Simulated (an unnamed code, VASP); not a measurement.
# SiTe2 in two plane-wave programs

Aim: how closely do two programs agree when they are given the same cell, functional and k mesh? The cell is taken from a series of runs on this material, whose earlier steps may have relaxed, scaled, displaced or heated it; both programs get it as it stands.

Method: plane waves, with VASP 6.6.1 beside it; PBE, in the unnamed code.

### Step 1. Set-up

The cell holds 3 atoms: 1 Si and 2 Te. Cell: a = 3.506 Å, b = 3.560 Å, c = 31.000 Å, α = 90.0°, β = 90.0°, γ = 119.5°. Vacuum lies along c.

Coordinates:

```cif
data_structure
_symmetry_space_group_name_H-M 'P 1'
_symmetry_Int_Tables_number 1
_cell_length_a 3.5065
_cell_length_b 3.5603
_cell_length_c 31.0000
_cell_angle_alpha 90.000
_cell_angle_beta 90.000
_cell_angle_gamma 119.501
_cell_volume 336.83
loop_
_atom_site_label
_atom_site_type_symbol
_atom_site_fract_x
_atom_site_fract_y
_atom_site_fract_z
_atom_site_occupancy
Si1 Si 0.33675 0.67351 0.32258 1
Te2 Te 0.66496 0.32991 0.38444 1
Te3 Te 0.66496 0.32991 0.26072 1
```

### Step 2. VASP: zone-centre phonons, PBE

Second derivatives magnify differences that forces hide, and they need a tight electronic threshold.

Lines of VASP's logs that name or quote its potential files are left out.

INCAR

```
SYSTEM = SiTe2
PREC = Accurate
ENCUT = 500
EDIFF = 1E-08
NELM = 120
ISMEAR = 1
SIGMA = 0.2
LREAL = .FALSE.
ALGO = Normal
GGA = PE
NBANDS = 14
LORBIT = 11
LWAVE = .FALSE.
LCHARG = .FALSE.
ISIF = 2
IBRION = 8
LASPH = .TRUE.
GGA_COMPAT = .FALSE.
NELMDL = -8
KPAR = 2
```

POSCAR

```
SiTe2
1.0
    3.5064804152      0.0000000000      0.0000000000
   -1.7532402076      3.0986746096      0.0000000000
    0.0000000000      0.0000000000     31.0000000000
Si Te
1 2
Direct
    0.3367535091      0.6735070181      0.3225806452
    0.6649565788      0.3299131575      0.3844441938
    0.6649565788      0.3299131575      0.2607170966
```

KPOINTS

```
Automatic mesh
0
Gamma
15 15 1
0 0 0
```

Potentials, in the order of the species: Si and Te (PBE family, release 64).

Run with:

```bash
mpirun -np 2 vasp_std
```

Numbers of over 12 decimals in the logs are rounded to 6 here.

Output:

```text
[banner, memory and clock lines left out]
running    2 mpi-ranks, on    1 nodes
 distrk:  each k-point on    1 cores,    2 groups
 distr:  one band on    1 cores,    1 groups

 POSCAR found type information on POSCAR SiTe
 POSCAR found :  2 types and       3 ions
 LDA part: xc-table for (Slater+PW92), standard interpolation
 POSCAR, INCAR and KPOINTS ok, starting setup
 FFT: planning ... GRIDC
 FFT: planning ... GRID_SOFT
 FFT: planning ... GRID
 WAVECAR not read
 entering main loop
       N       E                     dE             d eps       ncg     rms          rms(c)
DAV:   1     0.103299067390E+03    0.10330E+03   -0.43836E+03  1792   0.744E+02
DAV:   2    -0.997305430225E+00   -0.10430E+03   -0.95856E+02  2936   0.124E+02
DAV:   3    -0.106413983028E+02   -0.96441E+01   -0.95019E+01  2410   0.470E+01
DAV:   4    -0.109127907351E+02   -0.27139E+00   -0.27091E+00  2460   0.971E+00
DAV:   5    -0.109219403845E+02   -0.91496E-02   -0.91491E-02  2770   0.188E+00
DAV:   6    -0.109220561750E+02   -0.11579E-03   -0.11579E-03  2638   0.178E-01
DAV:   7    -0.109220607143E+02   -0.45393E-05   -0.45391E-05  2810   0.320E-02
DAV:   8    -0.109220608382E+02   -0.12387E-06   -0.12407E-06  2672   0.391E-03    0.890E+00
DAV:   9    -0.108304785690E+02    0.91582E-01   -0.12067E-01  2260   0.258E+00    0.491E+00
DAV:  10    -0.108193520702E+02    0.11126E-01   -0.45285E-02  2472   0.120E+00    0.761E-01
DAV:  11    -0.108188240332E+02    0.52804E-03   -0.30421E-03  2492   0.347E-01    0.281E-01
DAV:  12    -0.108182589068E+02    0.56513E-03   -0.68214E-04  2382   0.147E-01    0.106E-01
DAV:  13    -0.108182139601E+02    0.44947E-04   -0.54973E-05  2544   0.499E-02    0.206E-02
DAV:  14    -0.108181928108E+02    0.21149E-04   -0.84705E-05  2350   0.398E-02    0.286E-02
[...]
DAV:  21    -0.108185383880E+02   -0.73511E-05   -0.22753E-07  2266   0.128E-03    0.338E-04
DAV:  22    -0.108185394834E+02   -0.10954E-05   -0.85861E-09  2260   0.340E-04    0.355E-04
DAV:  23    -0.108185423765E+02   -0.28932E-05   -0.72819E-08  2026   0.672E-04    0.379E-04
DAV:  24    -0.108185429156E+02   -0.53908E-06   -0.32874E-09  1732   0.180E-04    0.244E-04
DAV:  25    -0.108185432845E+02   -0.36887E-06   -0.28411E-09  1526   0.171E-04    0.107E-04
DAV:  26    -0.108185433292E+02   -0.44763E-07    0.34945E-10  1820   0.546E-05    0.711E-05
DAV:  27    -0.108185433755E+02   -0.46243E-07    0.36378E-10  1376   0.451E-05    0.469E-05
DAV:  28    -0.108185433837E+02   -0.81938E-08    0.53656E-10  1578   0.192E-05
   1 F= -.10818543E+02 E0= -.10818175E+02  d E =-.110472E-02
 Linear response reoptimize wavefunctions to high precision
DAV:   1    -0.108185433867E+02   -0.29938E-08    0.56156E-10  1430   0.106E-05
DAV:   2    -0.108185433867E+02   -0.23647E-10    0.57240E-10  1742   0.425E-06
 Linear response DOF=           6
 Linear response progress:
  Degree of freedom:   1/  6
       N       E                     dE             d eps       ncg     rms          rms(c)
RMM:   1    -0.157093123072E-01   -0.15709E-01    0.36473E-03  7226   0.710E-01
RMM:   2    -0.142728573518E-01    0.14365E-02   -0.90852E-04  5007   0.168E-01    0.611E-02
RMM:   3    -0.142675059133E-01    0.53514E-05   -0.40134E-05  5037   0.393E-02    0.348E-02
RMM:   4    -0.142832353367E-01   -0.15729E-04   -0.15450E-05  5151   0.241E-02    0.428E-03
RMM:   5    -0.142753281352E-01    0.79072E-05   -0.84541E-07  5436   0.620E-03    0.163E-03
RMM:   6    -0.142702777029E-01    0.50504E-05   -0.70404E-08  5528   0.150E-03    0.549E-04
RMM:   7    -0.142704758977E-01   -0.19819E-06   -0.57775E-09  5476   0.532E-04    0.123E-04
RMM:   8    -0.142710719079E-01   -0.59601E-06    0.42853E-09  5675   0.174E-04    0.311E-05
RMM:   9    -0.142709630356E-01    0.10887E-06    0.67365E-09  5633   0.588E-05    0.116E-05
RMM:  10    -0.142709322775E-01    0.30758E-07    0.25164E-09  5831   0.172E-05    0.246E-06
RMM:  11    -0.142709358089E-01   -0.35315E-08   -0.90866E-10  5525   0.814E-06    0.439E-07
 first order change of Fermi-energy  -0.48578E-04
 force on displaced ion       1 direction 1 :  -2.037   0.003   0.000
 Linear response progress:
  Degree of freedom:   2/  6
       N       E                     dE             d eps       ncg     rms          rms(c)
RMM:   1    -0.161548696138E-01   -0.16155E-01    0.44330E-03  4120   0.725E-01
RMM:   2    -0.145724896396E-01    0.15824E-02   -0.99813E-04  2867   0.174E-01    0.643E-02
RMM:   3    -0.145647231456E-01    0.77665E-05   -0.41280E-05  2880   0.401E-02    0.367E-02
RMM:   4    -0.145771610534E-01   -0.12438E-04   -0.13648E-05  2983   0.230E-02    0.435E-03
RMM:   5    -0.145725623668E-01    0.45987E-05   -0.78159E-07  3129   0.587E-03    0.172E-03
RMM:   6    -0.145680441448E-01    0.45182E-05   -0.72807E-08  3097   0.150E-03    0.505E-04
RMM:   7    -0.145683611210E-01   -0.31698E-06   -0.82915E-09  3129   0.522E-04    0.128E-04
RMM:   8    -0.145689508180E-01   -0.58970E-06   -0.43998E-09  3147   0.184E-04    0.346E-05
RMM:   9    -0.145688813742E-01    0.69444E-07   -0.45804E-09  3217   0.627E-05    0.154E-05
RMM:  10    -0.145688086781E-01    0.72696E-07   -0.68304E-09  3266   0.298E-05    0.665E-06
RMM:  11    -0.145688215695E-01   -0.12891E-07   -0.49738E-09  3273   0.201E-05    0.398E-06
RMM:  12    -0.145688246825E-01   -0.31129E-08   -0.17574E-09  3311   0.255E-05    0.234E-06
 first order change of Fermi-energy  -0.74560E-01
 force on displaced ion       1 direction 2 :  -0.000  -2.406   0.000
 Linear response progress:
  Degree of freedom:   3/  6
       N       E                     dE             d eps       ncg     rms          rms(c)
RMM:   1    -0.353750575622E-01   -0.35375E-01    0.50767E-02  4551   0.949E-01
RMM:   2    -0.327276679108E-01    0.26474E-02   -0.22870E-03  2918   0.286E-01    0.164E-01
RMM:   3    -0.327735474279E-01   -0.45880E-04   -0.17334E-04  2930   0.758E-02    0.776E-02
RMM:   4    -0.328264776282E-01   -0.52930E-04   -0.26921E-05  3146   0.292E-02    0.244E-02
RMM:   5    -0.328162403632E-01    0.10237E-04   -0.16756E-05  3059   0.136E-02    0.106E-02
RMM:   6    -0.328238213490E-01   -0.75810E-05   -0.90247E-07  3123   0.716E-03    0.449E-03
RMM:   7    -0.328207455141E-01    0.30758E-05   -0.15319E-07  3208   0.212E-03    0.577E-04
RMM:   8    -0.328226356474E-01   -0.18901E-05   -0.67918E-08  3244   0.981E-04    0.268E-04
RMM:   9    -0.328230048165E-01   -0.36917E-06   -0.32181E-08  3307   0.449E-04    0.156E-04
RMM:  10    -0.328225371696E-01    0.46765E-06   -0.71619E-08  3155   0.417E-04    0.750E-05
RMM:  11    -0.328225835102E-01   -0.46341E-07   -0.75889E-08  3365   0.348E-04    0.516E-05
RMM:  12    -0.328225618382E-01    0.21672E-07   -0.55719E-08  3397   0.269E-04    0.291E-05
RMM:  13    -0.328224872202E-01    0.74618E-07   -0.59860E-08  3508   0.120E-04    0.184E-05
RMM:  14    -0.328225105334E-01   -0.23313E-07   -0.46146E-08  3493   0.134E-04    0.993E-06
RMM:  15    -0.328225240885E-01   -0.13555E-07   -0.70577E-08  3470   0.290E-05    0.694E-06
RMM:  16    -0.328225273169E-01   -0.32284E-08   -0.24523E-08  3495   0.445E-05    0.318E-06
 first order change of Fermi-energy  -0.27128E-04
 force on displaced ion       1 direction 3 :   0.000   0.001  -2.668
 Linear response progress:
  Degree of freedom:   4/  6
       N       E                     dE             d eps       ncg     rms          rms(c)
RMM:   1    -0.368617309296E-01   -0.36862E-01    0.23713E-02  7421   0.953E-01
RMM:   2    -0.363433973995E-01    0.51833E-03   -0.15148E-03  5143   0.247E-01    0.421E-02
RMM:   3    -0.363465183565E-01   -0.31210E-05   -0.83146E-05  5152   0.554E-02    0.319E-02
RMM:   4    -0.363349134417E-01    0.11605E-04   -0.71830E-06  5469   0.173E-02    0.193E-02
RMM:   5    -0.363243795300E-01    0.10534E-04   -0.28395E-06  5251   0.112E-02    0.185E-03
RMM:   6    -0.363197229674E-01    0.46566E-05   -0.12694E-07  5673   0.270E-03    0.827E-04
RMM:   7    -0.363167868532E-01    0.29361E-05    0.13144E-07  5562   0.732E-04    0.356E-04
RMM:   8    -0.363163079796E-01    0.47887E-06   -0.59522E-08  5577   0.256E-04    0.202E-04
RMM:   9    -0.363164459181E-01   -0.13794E-06   -0.53254E-08  5733   0.106E-04    0.608E-05
RMM:  10    -0.363165905657E-01   -0.14465E-06    0.14742E-08  5852   0.417E-05    0.119E-05
RMM:  11    -0.363166014801E-01   -0.10914E-07    0.29339E-08  5825   0.153E-05    0.245E-06
RMM:  12    -0.363166056421E-01   -0.41619E-08   -0.48288E-09  5803   0.540E-06    0.687E-07
 first order change of Fermi-energy  -0.10871E-03
 force on displaced ion       2 direction 1 :  -1.288  -0.007   0.001
 Linear response progress:
  Degree of freedom:   5/  6
       N       E                     dE             d eps       ncg     rms          rms(c)
RMM:   1    -0.375737381368E-01   -0.37574E-01    0.26062E-02  4245   0.967E-01
RMM:   2    -0.370844555265E-01    0.48928E-03   -0.16161E-03  2924   0.250E-01    0.438E-02
RMM:   3    -0.370897829778E-01   -0.53275E-05   -0.87834E-05  2897   0.568E-02    0.337E-02
RMM:   4    -0.370826597549E-01    0.71232E-05   -0.78022E-06  3105   0.180E-02    0.200E-02
RMM:   5    -0.370806913432E-01    0.19684E-05   -0.21121E-06  2983   0.111E-02    0.209E-03
RMM:   6    -0.370776259319E-01    0.30654E-05    0.93416E-09  3222   0.274E-03    0.914E-04
RMM:   7    -0.370754137471E-01    0.22122E-05    0.51893E-08  3153   0.734E-04    0.297E-04
RMM:   8    -0.370752121243E-01    0.20162E-06   -0.17648E-08  3189   0.238E-04    0.184E-04
RMM:   9    -0.370753063979E-01   -0.94274E-07    0.14437E-08  3194   0.101E-04    0.629E-05
RMM:  10    -0.370754536067E-01   -0.14721E-06    0.59721E-09  3248   0.448E-05    0.114E-05
RMM:  11    -0.370754665455E-01   -0.12939E-07    0.20951E-08  3291   0.201E-05    0.456E-06
RMM:  12    -0.370754699561E-01   -0.34106E-08   -0.67436E-09  3316   0.103E-05    0.317E-06
 first order change of Fermi-energy   0.37538E-01
 force on displaced ion       2 direction 2 :  -0.000  -1.409   0.089
 Linear response progress:
  Degree of freedom:   6/  6
       N       E                     dE             d eps       ncg     rms          rms(c)
RMM:   1    -0.853575312948E-01   -0.85358E-01    0.57685E-02  4203   0.109E+00
RMM:   2    -0.843173074725E-01    0.10402E-02   -0.27388E-03  2910   0.312E-01    0.892E-02
RMM:   3    -0.843073284127E-01    0.99791E-05   -0.21684E-04  3000   0.838E-02    0.647E-02
RMM:   4    -0.842946459671E-01    0.12682E-04   -0.49029E-05  3121   0.339E-02    0.309E-02
RMM:   5    -0.842789065819E-01    0.15739E-04   -0.17436E-05  3156   0.187E-02    0.120E-02
RMM:   6    -0.842749852532E-01    0.39213E-05   -0.29992E-06  3063   0.702E-03    0.870E-03
RMM:   7    -0.842778821889E-01   -0.28969E-05   -0.42536E-07  3155   0.337E-03    0.113E-03
RMM:   8    -0.842782803176E-01   -0.39813E-06   -0.35679E-08  3173   0.951E-04    0.598E-04
RMM:   9    -0.842797093481E-01   -0.14290E-05   -0.43403E-08  3310   0.663E-04    0.342E-04
RMM:  10    -0.842802495865E-01   -0.54024E-06   -0.95316E-09  3358   0.253E-04    0.182E-04
RMM:  11    -0.842822774651E-01   -0.20279E-05   -0.63111E-08  3246   0.628E-04    0.168E-04
RMM:  12    -0.842823660160E-01   -0.88551E-07   -0.48495E-09  3416   0.129E-04    0.120E-04
RMM:  13    -0.842828016538E-01   -0.43564E-06   -0.20162E-09  3361   0.214E-04    0.406E-05
RMM:  14    -0.842829480133E-01   -0.14636E-06   -0.31567E-09  3558   0.132E-04    0.314E-05
RMM:  15    -0.842829262682E-01    0.21745E-07   -0.21636E-08  3489   0.123E-04    0.241E-05
RMM:  16    -0.842829546672E-01   -0.28399E-07   -0.50785E-08  3505   0.303E-05    0.126E-05
RMM:  17    -0.842829931877E-01   -0.38520E-07   -0.10862E-08  3482   0.387E-05    0.482E-06
RMM:  18    -0.842830006648E-01   -0.74771E-08   -0.95101E-09  3234   0.117E-05    0.278E-06
 first order change of Fermi-energy   0.62736E+00
 force on displaced ion       2 direction 3 :   0.000   0.084  -3.614
 Linear response finished
```

From OUTCAR (step 2):

```text
ion  position               nearest neighbor table
   1  0.337  0.674  0.323-   2 2.80   3 2.80   2 2.81   3 2.81   2 2.81   3 2.81
   2  0.665  0.330  0.384-   1 2.80   1 2.81   1 2.81
   3  0.665  0.330  0.261-   1 2.80   1 2.81   1 2.81

  LATTYP: Found a base centered orthorhombic cell.
 ALAT       =     3.5064804152
 B/A-ratio  =     1.7673987832
 C/A-ratio  =     8.8407737473

 Subroutine GETGRP returns: Found  4 space group operations
 (whereof  2 operations were pure point group operations)

The static configuration has the point symmetry C_1h.
 The point group associated with its full space group is C_2v.

 Found     64 irreducible k-points:

   k-points           NKPTS =     64   k-points in BZ     NKDIM =     64   number of bands    NBANDS=     14

   dimension x,y,z NGX =    28 NGY =   28 NGZ =  240
   dimension x,y,z NGXF=    56 NGYF=   56 NGZF=  480

   ENCUT  =  500.0 eV  36.75 Ry    6.06 a.u.   6.39  6.49 56.52*2*pi/ulx,y,z

   NELECT =      16.0000    total number of electrons

 k-points in reciprocal lattice and weights: Automatic mesh
   0.00000000  0.00000000  0.00000000       0.004
   0.06666667  0.00000000  0.00000000       0.018
   0.13333333  0.00000000  0.00000000       0.018
   0.20000000  0.00000000  0.00000000       0.018
   0.26666667  0.00000000  0.00000000       0.018
   0.33333333  0.00000000  0.00000000       0.018
   0.40000000  0.00000000  0.00000000       0.018
   0.46666667  0.00000000  0.00000000       0.018
   0.00000000  0.06666667  0.00000000       0.009
[...]
0.00000000  0.46666667  0.00000000       0.009
   0.06666667  0.46666667  0.00000000       0.009

 average (electrostatic) potential at core
       1 -91.9177       2 -96.5595       3 -96.5595

  Total        0.4288689      0.5734781      0.0188846      0.0000000      0.0000000      0.0000000
  in kB        2.0399809      2.7278365      0.0898273      0.0000000      0.0000000      0.0000000
  external PRESSURE =       1.6192149 kB  Pullay stress =       0.0000000 kB

  energy-cutoff  :      500.00
  volume of cell :      336.83
      direct lattice vectors                 reciprocal lattice vectors
     3.506480415  0.000000000  0.000000000     0.285186250  0.161359311  0.000000000
    -1.753240208  3.098674610  0.000000000     0.000000000  0.322718622  0.000000000
     0.000000000  0.000000000 31.000000000     0.000000000  0.000000000  0.032258065

 POSITION                                       TOTAL-FORCE (eV/Angst)
 -----------------------------------------------------------------------------------
      0.00000      2.08698     10.00000         0.000000     -0.000113      0.000000
      1.75324      1.02229     11.91777         0.000000      0.000057      0.006161
      1.75324      1.02229      8.08223         0.000000      0.000057     -0.006161
 -----------------------------------------------------------------------------------
    total drift:                                0.000000     -0.000109      0.000004

 Eigenvectors and eigenvalues of the dynamical matrix
 ----------------------------------------------------

   1 f  =    5.077573 THz    31.903334 2PiTHz  169.369617 cm-1    20.999147 meV
             X         Y         Z           dx          dy          dz
      0.000000  2.086979 10.000000     0.000000    0.000000    0.949017
      1.753240  1.022294 11.917770    -0.000000   -0.008456   -0.222736
      1.753240  1.022294  8.082230    -0.000000    0.008456   -0.222736

   2 f  =    4.834976 THz    30.379049 2PiTHz  161.277435 cm-1    19.995844 meV
             X         Y         Z           dx          dy          dz
      0.000000  2.086979 10.000000     0.000000   -0.943629    0.000000
      1.753240  1.022294 11.917770    -0.000000    0.221246   -0.076370
      1.753240  1.022294  8.082230    -0.000000    0.221246    0.076370

   3 f  =    4.436471 THz    27.875167 2PiTHz  147.984732 cm-1    18.347760 meV
             X         Y         Z           dx          dy          dz
      0.000000  2.086979 10.000000    -0.949082   -0.000000    0.000000
      1.753240  1.022294 11.917770     0.222760   -0.000000    0.000000
      1.753240  1.022294  8.082230     0.222760   -0.000000   -0.000000

   4 f  =    3.338225 THz    20.974688 2PiTHz  111.351211 cm-1    13.805784 meV
             X         Y         Z           dx          dy          dz
      0.000000  2.086979 10.000000     0.000000   -0.102647    0.000000
      1.753240  1.022294 11.917770    -0.000000    0.023753    0.702971
      1.753240  1.022294  8.082230     0.000000    0.023753   -0.702971

   5 f  =    1.758326 THz    11.047891 2PiTHz   58.651456 cm-1     7.271850 meV
             X         Y         Z           dx          dy          dz
      0.000000  2.086979 10.000000     0.000000   -0.000000    0.011375
      1.753240  1.022294 11.917770    -0.000000    0.707056   -0.002608
      1.753240  1.022294  8.082230     0.000000   -0.707056   -0.002608

   6 f  =    1.726366 THz    10.847079 2PiTHz   57.585380 cm-1     7.139674 meV
             X         Y         Z           dx          dy          dz
      0.000000  2.086979 10.000000    -0.000000    0.000000   -0.000000
      1.753240  1.022294 11.917770     0.707107    0.000000   -0.000000
      1.753240  1.022294  8.082230    -0.707107   -0.000000   -0.000000

   7 f/i=    0.000766 THz     0.004814 2PiTHz    0.025557 cm-1     0.003169 meV
             X         Y         Z           dx          dy          dz
      0.000000  2.086979 10.000000     0.315030   -0.000000    0.000000
      1.753240  1.022294 11.917770     0.671102   -0.000000    0.000000
      1.753240  1.022294  8.082230     0.671102   -0.000000    0.000000

   8 f/i=    0.000835 THz     0.005244 2PiTHz    0.027842 cm-1     0.003452 meV
             X         Y         Z           dx          dy          dz
      0.000000  2.086979 10.000000     0.000000    0.000000   -0.315019
      1.753240  1.022294 11.917770     0.000000    0.000059   -0.671105
      1.753240  1.022294  8.082230     0.000000   -0.000059   -0.671105

   9 f/i=    0.001611 THz     0.010123 2PiTHz    0.053741 cm-1     0.006663 meV
             X         Y         Z           dx          dy          dz
      0.000000  2.086979 10.000000     0.000000    0.314687    0.000000
      1.753240  1.022294 11.917770     0.000000    0.671183    0.000296
      1.753240  1.022294  8.082230     0.000000    0.671183   -0.000296

 ELASTIC MODULI CONTR FROM IONIC RELAXATION (kBar)
 Direction    XX          YY          ZZ          XY          YZ          ZX
 --------------------------------------------------------------------------------
 XX         -31.5926    -11.6630    -63.4767     -0.0000      0.0000     -0.0000
 YY         -11.6630    -67.4105    -93.6937      0.0000     -0.0000      0.0000
 ZZ         -63.4767    -93.6937   -205.7654     -0.0000      0.0000     -0.0000
 XY          -0.0000      0.0000     -0.0000    -22.8420     -0.0000     -0.0000
 YZ           0.0000     -0.0000      0.0000     -0.0000     -5.1523     -0.0000
 ZX          -0.0000      0.0000     -0.0000     -0.0000     -0.0000    -80.3968
 --------------------------------------------------------------------------------
```

(Part 1 of 2 ends here.)

[Lines on the potential files, build, host, timing and source positions are cut from VASP's logs without a mark.]

[Logs are printed without paths, hosts, clocks, repeated set-up lines and the standing remarks that a program may print on its own settings, such as how far it seeks lower states.]

[Hosts, paths, dates, database ids (printed as entryN), source tags and the programs' standing remarks are cut or masked in the printed files.]

[VASP runs that did not converge can be left out without a line of their own.]
